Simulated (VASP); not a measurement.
MgSnO2:

```
CELL_PARAMETERS angstrom
1.51842 0.87666 7.06391
-1.51842 0.87666 7.06391
0.00000 -1.75332 7.06391
ATOMIC_POSITIONS crystal
Mg 0.50000 0.50000 0.50000
Sn 0.00000 0.00000 0.00000
O 0.26400 0.26400 0.26400
O 0.73600 0.73600 0.73600
```

The cell was built by a generator and needn't be a form met in nature.

| Item | Value |
| --- | --- |
| Program | VASP 6.6.1 |
| Task | relaxation of cell and atoms |
| Functional | PBE |
| Potentials or basis | VASP PAW PBE potentials, release 64 (Mg, Sn_d, O) |
| Cutoff | 520 eV |
| k mesh | 6 × 6 × 6 |
| Occupations | gaussian, width 0.15 eV |
| Spin | no spin polarisation |

At the start: pressure 5.4 GPa; volume 14.10 Å³/atom.

Where does the relaxation end?

Over 17 steps the energy falls by 895.1 meV/atom and the volume is 12.86 Å³/atom (-8.8 %); space group R-3m (No. 166, to 0.05 Å).

Step by step:
| step | energy change (eV) | largest force (eV/Å) | pressure (GPa) | volume (Å³) |
| --- | --- | --- | --- | --- |
| 1 | 0.0000 | 0.1054 | 5.39 | 56.42 |
| 2 | -0.7618 | 0.7993 | 0.51 | 60.05 |
| 3 | -1.0753 | 1.6003 | -3.91 | 62.91 |
| 4 | -1.1240 | 1.8764 | -5.67 | 63.91 |
| 5 | -1.8123 | 2.5741 | -4.29 | 59.98 |
| 6 | -0.6674 | 0.3394 | 16.76 | 45.44 |
| 7 | -1.7161 | 2.1241 | 1.14 | 53.97 |
| 8 | -2.2684 | 0.9774 | 0.65 | 52.62 |
| 9 | -2.3617 | 0.0562 | 0.55 | 51.74 |
| 10 | -2.9418 | 0.6866 | 2.15 | 51.48 |
| 11 | -2.8555 | 2.8781 | 7.91 | 49.04 |
| 12 | -3.1969 | 1.7075 | 3.69 | 50.68 |
| 13 | -3.5311 | 0.5221 | -4.11 | 53.72 |
| 14 | -3.5313 | 0.5567 | -4.01 | 53.61 |
| 15 | -3.5665 | 0.2044 | 3.42 | 50.46 |
| 16 | -3.5804 | 0.0850 | 0.28 | 51.50 |
| 17 | -3.5804 | 0.0731 | 0.44 | 51.46 |

Final structure:
```
CELL_PARAMETERS angstrom
1.60710 0.92786 5.75133
-1.60710 0.92786 5.75133
0.00000 -1.85572 5.75133
ATOMIC_POSITIONS crystal
Mg 0.50000 0.50000 0.50000
Sn 0.00000 0.00000 0.00000
O 0.23207 0.23207 0.23207
O 0.76793 0.76793 0.76793
```

Caveat: the relaxation stopped at a loose force limit of 0.08 eV/Å, so its end isn't a converged minimum.

Timing: the PBE cell relaxation behind this (4 atoms in its input) took 9.9 min (wall time) on one MPI rank of AMD EPYC 9R45 (Zen 5). Command: `mpirun -np 1 vasp_std > vasp.out`. The host was shared with other jobs.
